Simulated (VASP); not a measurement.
# MnPbO3 (Pm-3m) in VASP: single point with r2SCAN+U

Aim: the single point of MnPbO3 with r2SCAN+U.

Everything below comes from runs of VASP 6.6.1. Logs are shortened: lines on timing, memory, paths and dates and some standing lists are left out, and cuts for length are marked.

**1. Starting point**

Symmetry: Pm-3m, No. 221, cubic system. Conventional cell: a = 3.763 Å, b = 3.763 Å, c = 3.763 Å, α = 90.00°, β = 90.00°, γ = 90.00°. Mn (site symmetry m-3m) has 6 O at 1.88 Å as nearest neighbours. Around O (site symmetry 4/mmm) lie 2 Mn at 1.88 Å. Pb (site symmetry m-3m) has 12 O at 2.66 Å as nearest neighbours.

The cell was built by a generator and needn't be a form met in nature.

**2. Single point, r2SCAN+U, collinear spin, typed start**

File POSCAR:

```
MnPbO3
1.0
    3.7629441400      0.0000000000      0.0000000000
    0.0000000000      3.7629441400      0.0000000000
    0.0000000000      0.0000000000      3.7629441400
Mn O Pb
1 3 1
Direct
    0.0000000000      0.0000000000      0.0000000000
    0.5000000000      0.0000000000      0.0000000000
    0.0000000000      0.5000000000      0.0000000000
    0.0000000000      0.0000000000      0.5000000000
    0.5000000000      0.5000000000      0.5000000000
```

File INCAR.step1:

```
ALGO = Normal
EDIFF = 1E-4
ENCUT = 520
GGA = PE
ISMEAR = -1
ISPIN = 2
LASPH = T
LCHARG = F
LDAU = T
LDAUJ = 0 0 0
LDAUL = 2 -1 -1
LDAUTYPE = 2
LDAUU = 2.21 0 0
LMAXMIX = 4
LREAL = F
LWAVE = T
MAGMOM = 3 0 0 0 0
NBANDS = 34
NELM = 150
PREC = Accurate
SIGMA = 0.0749
```

File INCAR.step2:

```
ALGO = Normal
EDIFF = 1E-6
ENCUT = 520
ISIF = 2
ISMEAR = -1
ISPIN = 2
ISTART = 1
LASPH = T
LCHARG = F
LDAU = T
LDAUJ = 0 0 0
LDAUL = 2 -1 -1
LDAUPRINT = 1
LDAUTYPE = 2
LDAUU = 2.21 0 0
LMAXMIX = 4
LMIXTAU = T
LORBIT = 11
LREAL = F
LWAVE = F
MAGMOM = 3 0 0 0 0
METAGGA = R2SCAN
NBANDS = 34
NELM = 150
PREC = Accurate
SIGMA = 0.0749
```

File KPOINTS:

```
k-points
0
Gamma
  6 6 6
```

Potentials or basis: VASP PAW PBE potentials, release 64 (Mn_pv, O, Pb_d).

Started as:

```
> cat potpaw_PBE.64/Mn_pv/POTCAR potpaw_PBE.64/O/POTCAR potpaw_PBE.64/Pb_d/POTCAR > POTCAR
> cp INCAR.step1 INCAR
> mpirun -np 1 vasp_std > vasp.out
> cp INCAR.step2 INCAR
> mpirun -np 1 vasp_std > vasp.out
```

OUTCAR:

```text
EDIFF = 1E-6
   ENCUT = 520
   ISIF = 2
   ISMEAR = -1
   ISPIN = 2
   ISTART = 1
   LASPH = T
   LORBIT = 11
   LREAL = F
   METAGGA = R2SCAN
   NELM = 150
   PREC = Accurate

 ion  position               nearest neighbor table
   1  0.000  0.000  0.000-   2 1.88   3 1.88   4 1.88   4 1.88   3 1.88   2 1.88   5 3.26   5 3.26
                             5 3.26   5 3.26   5 3.26   5 3.26   5 3.26   5 3.26
   2  0.500  0.000  0.000-   1 1.88   1 1.88   5 2.66   5 2.66   5 2.66   5 2.66
   3  0.000  0.500  0.000-   1 1.88   1 1.88   5 2.66   5 2.66   5 2.66   5 2.66
   4  0.000  0.000  0.500-   1 1.88   1 1.88   5 2.66   5 2.66   5 2.66   5 2.66
   5  0.500  0.500  0.500-   2 2.66   3 2.66   4 2.66   2 2.66   3 2.66   2 2.66   4 2.66   2 2.66
                             3 2.66   4 2.66   3 2.66   4 2.66   1 3.26   1 3.26   1 3.26   1 3.26

  LATTYP: Found a simple cubic cell.
 ALAT       =     3.7629441400

  Lattice vectors:

 A1 = (   3.7629441400,   0.0000000000,   0.0000000000)
 A2 = (   0.0000000000,   3.7629441400,   0.0000000000)
 A3 = (   0.0000000000,   0.0000000000,   3.7629441400)

Analysis of symmetry for initial positions (statically):
=====================================================================
 Subroutine PRICEL returns:
 Original cell was already a primitive cell.

 Routine SETGRP: Setting up the symmetry group for a
 simple cubic supercell.

 Subroutine GETGRP returns: Found 48 space group operations
 (whereof 48 operations were pure point group operations)
 out of a pool of 48 trial point group operations.

The static configuration has the point symmetry O_h .

Analysis of symmetry for dynamics (positions and initial velocities):
=====================================================================
 Subroutine PRICEL returns:
 Original cell was already a primitive cell.

 Routine SETGRP: Setting up the symmetry group for a
 simple cubic supercell.

 Subroutine GETGRP returns: Found 48 space group operations
 (whereof 48 operations were pure point group operations)
 out of a pool of 48 trial point group operations.

The dynamic configuration has the point symmetry O_h .

Analysis of structural, dynamic, and magnetic symmetry:
=====================================================================
 Subroutine PRICEL returns:
 Original cell was already a primitive cell.

 Routine SETGRP: Setting up the symmetry group for a
 simple cubic supercell.

 Subroutine GETGRP returns: Found 48 space group operations
 (whereof 48 operations were pure point group operations)
 out of a pool of 48 trial point group operations.
[... 175 lines left out ...]
  o =  0.9638  v =  1.0000  0.0000  0.0000  0.0000  0.0000  0.0000  0.0000  0.0000  0.0000  0.0000      0.0000  0.0000  0.0000  0.0000  0.0000  0.0000  0.0000  0.0000  0.0000  0.0000

 number of electron      45.0000018 magnetization       3.0442051

 Free energy of the ion-electron system (eV)
  ---------------------------------------------------
  ext. energy  EPLUGINS =         0.00000000
  ---------------------------------------------------
  free energy    TOTEN  =       -95.51739891 eV

  energy without entropy =      -95.49333662  energy(sigma->0) =      -95.50536777

 E-fermi :   7.4820     XC(G=0): -13.1135

 val. band max:        7.4309485912   @ k =   0.3333   0.3333   0.0000
 cond. band min:       7.5010727962   @ k =   0.5000   0.1667   0.1667
 fundamental gap:      0.0701242050
 Fermi energy:         7.4820488418

 spin component 1

 k-point     1 :       0.0000    0.0000    0.0000
  band No.  band energies     occupation
      1     -45.4964      1.00000
      2     -45.4964      1.00000
      3     -45.4962      1.00000
      4     -13.0120      1.00000
      5     -11.2261      1.00000
      6     -11.2260      1.00000
[... 729 lines left out ...]
     33      24.7324      0.00000
     34      28.2195      0.00000
 Fermi energy:         7.4820488418

 spin component 2

 k-point     1 :       0.0000    0.0000    0.0000
  band No.  band energies     occupation
      1     -40.9436      1.00000
      2     -40.9436      1.00000
      3     -40.9436      1.00000
      4     -13.0646      1.00000
      5     -11.2321      1.00000
      6     -11.2321      1.00000
[... 729 lines left out ...]
     33      25.0791      0.00000
     34      28.3102      0.00000

------------------------ aborting loop because EDIFF is reached ----------------------------------------

  FORCE on cell =-STRESS in cart. coord.  units (eV):
  Direction    XX          YY          ZZ          XY          YZ          ZX
  --------------------------------------------------------------------------------------
  -------------------------------------------------------------------------------------
  Total        5.4587539      5.4587539      5.4587539     -0.0000000     -0.0000000     -0.0000000
  in kB      164.1424012    164.1424012    164.1424012     -0.0000000     -0.0000000     -0.0000000
  external PRESSURE =     164.1424012 kB  Pullay stress =       0.0000000 kB

 VOLUME and BASIS-vectors are now :
 -----------------------------------------------------------------------------
  energy-cutoff  :      520.00
  volume of cell :       53.28
      direct lattice vectors                 reciprocal lattice vectors
     3.762944140  0.000000000  0.000000000     0.265749361  0.000000000  0.000000000
     0.000000000  3.762944140  0.000000000     0.000000000  0.265749361  0.000000000
     0.000000000  0.000000000  3.762944140     0.000000000  0.000000000  0.265749361

 POSITION                                       TOTAL-FORCE (eV/Angst)
 -----------------------------------------------------------------------------------
      0.00000      0.00000      0.00000         0.000000      0.000000      0.000000
      1.88147      0.00000      0.00000         0.000000      0.000000      0.000000
      0.00000      1.88147      0.00000         0.000000      0.000000      0.000000
      0.00000      0.00000      1.88147         0.000000      0.000000      0.000000
      1.88147      1.88147      1.88147         0.000000      0.000000      0.000000
 -----------------------------------------------------------------------------------
    total drift:                                0.000000      0.000000     -0.000000

  FREE ENERGIE OF THE ION-ELECTRON SYSTEM (eV)
  ---------------------------------------------------
  free  energy   TOTEN  =       -95.5173989100 eV

  energy  without entropy=      -95.4933366217  energy(sigma->0) =      -95.50536777

 total charge

# of ion       s       p       d       tot
------------------------------------------
    1        0.374   6.459   4.879  11.713
    2        1.580   3.496   0.000   5.076
    3        1.580   3.496   0.000   5.076
    4        1.580   3.496   0.000   5.076
    5        1.504   0.387   9.883  11.774
--------------------------------------------------
tot          6.619  17.334  14.762  38.715

 magnetization (x)

# of ion       s       p       d       tot
------------------------------------------
    1        0.008   0.015   3.126   3.148
    2        0.002  -0.052   0.000  -0.050
    3        0.002  -0.052   0.000  -0.050
    4        0.002  -0.052   0.000  -0.050
    5       -0.051   0.015   0.000  -0.035
--------------------------------------------------
tot         -0.036  -0.127   3.126   2.963
```

OUTCAR.step1:

```text
EDIFF = 1E-4
   ENCUT = 520
   GGA = PE
   ISMEAR = -1
   ISPIN = 2
[... 1731 lines left out ...]
      1.88147      0.00000      0.00000         0.000000      0.000000      0.000000
      0.00000      1.88147      0.00000         0.000000      0.000000      0.000000
      0.00000      0.00000      1.88147         0.000000      0.000000      0.000000
      1.88147      1.88147      1.88147         0.000000      0.000000      0.000000
 -----------------------------------------------------------------------------------
    total drift:                                0.000000      0.000000     -0.000000

  FREE ENERGIE OF THE ION-ELECTRON SYSTEM (eV)
  ---------------------------------------------------
  free  energy   TOTEN  =       -32.4231343611 eV

  energy  without entropy=      -32.3974506084  energy(sigma->0) =      -32.41029248
```

OSZICAR.step1:

```text
N       E                     dE             d eps       ncg     rms          rms(c)
DAV:   1     0.552400160860E+03    0.55240E+03   -0.23423E+04  2794   0.172E+03
DAV:   2     0.150652493545E+02   -0.53733E+03   -0.49251E+03  2914   0.471E+02
DAV:   3    -0.400763551082E+02   -0.55142E+02   -0.53385E+02  3058   0.165E+02
DAV:   4    -0.418162623379E+02   -0.17399E+01   -0.17325E+01  3230   0.300E+01
DAV:   5    -0.418628369691E+02   -0.46575E-01   -0.46554E-01  3380   0.533E+00    0.332E+01
DAV:   6    -0.370861536153E+02    0.47767E+01   -0.51916E+01  3180   0.705E+01    0.398E+01
DAV:   7    -0.335456914997E+02    0.35405E+01   -0.47187E+01  2918   0.713E+01    0.150E+01
DAV:   8    -0.325007526052E+02    0.10449E+01   -0.25171E+00  2802   0.154E+01    0.586E+00
DAV:   9    -0.324002367823E+02    0.10052E+00   -0.56355E-01  3370   0.846E+00    0.332E+00
DAV:  10    -0.324323562214E+02   -0.32119E-01   -0.15433E-01  2972   0.301E+00    0.214E+00
DAV:  11    -0.324263791998E+02    0.59770E-02   -0.26644E-02  3446   0.111E+00    0.124E+00
DAV:  12    -0.324233584304E+02    0.30208E-02   -0.58654E-03  3542   0.851E-01    0.573E-01
DAV:  13    -0.324230593112E+02    0.29912E-03   -0.60785E-03  3148   0.104E+00    0.178E-01
DAV:  14    -0.324231846951E+02   -0.12538E-03   -0.11231E-03  2804   0.245E-01    0.125E-01
DAV:  15    -0.324231343611E+02    0.50334E-04   -0.16356E-04  2086   0.183E-01
   1 F= -.32423134E+02 E0= -.32410292E+02  d E =-.256838E-01  mag=     3.0296
```

Run time: 2.8 min. Hardware: 1 thread of AMD EPYC 9R14 (Zen 4), shared host; peak memory 0.19 GiB.

What came out:

```yaml
Free_energy: -95.5174 eV
Pressure: 16.4 GPa
Band_gap_on_the_k_mesh: none (metal or under the smearing width)
Net_moment: 3.04 μB per cell
Site_moments: Mn +3.15; O -0.05; Pb -0.04 μB
Valence_electrons_inside_the_program's_atomic_spheres: Mn 11.71; O 5.08; Pb 11.77
```

Levels at points of the mesh, in eV from the Fermi level:
Spin up:
| k point | band 22 | band 23 | band 24 | band 25 | band 26 | band 27 |
| --- | --- | --- | --- | --- | --- | --- |
| (0.00, 0.00, 0.00) | -1.64 | -1.64 | -1.64 | -1.00 | -1.00 | 9.19 |
| (0.50, 0.00, 0.00) | -1.49 | -1.49 | -1.00 | 0.16 | 1.94 | 3.70 |
| (0.50, 0.50, 0.00) | -1.11 | -0.81 | 0.26 | 0.35 | 4.29 | 5.96 |
| (0.50, 0.50, 0.50) | -0.89 | -0.89 | -0.89 | 4.30 | 4.30 | 8.09 |
Spin down:
```tsv
k point	band 18	band 19	band 20	band 21	band 22	band 23	band 24	band 25
(0.00, 0.00, 0.00)	-2.18	-1.86	-1.86	-1.86	1.96	1.96	1.96	2.48
(0.50, 0.00, 0.00)	-2.37	-1.68	-1.68	0.20	1.96	2.48	3.48	3.48
(0.50, 0.50, 0.00)	-3.22	-3.22	-1.17	-0.73	3.40	3.50	3.50	4.12
(0.50, 0.50, 0.50)	-5.51	-0.81	-0.81	-0.81	3.76	3.76	3.76	6.49
```

Eigenvalues of the final occupation matrices:
```tsv
site	spin	trace	eigenvalues
site 1 d	1	4.02	0.56 0.56 0.96 0.96 0.96
site 1 d	2	0.89	0.11 0.11 0.11 0.29 0.29
```

Caveat: the PAW data sets were made with another functional, which shifts forces and pressure a little; a cell with one magnetic atom can't hold antiferromagnetic order, which such compounds often take. Spin-orbit coupling is left out, which matters for the levels of Pb.
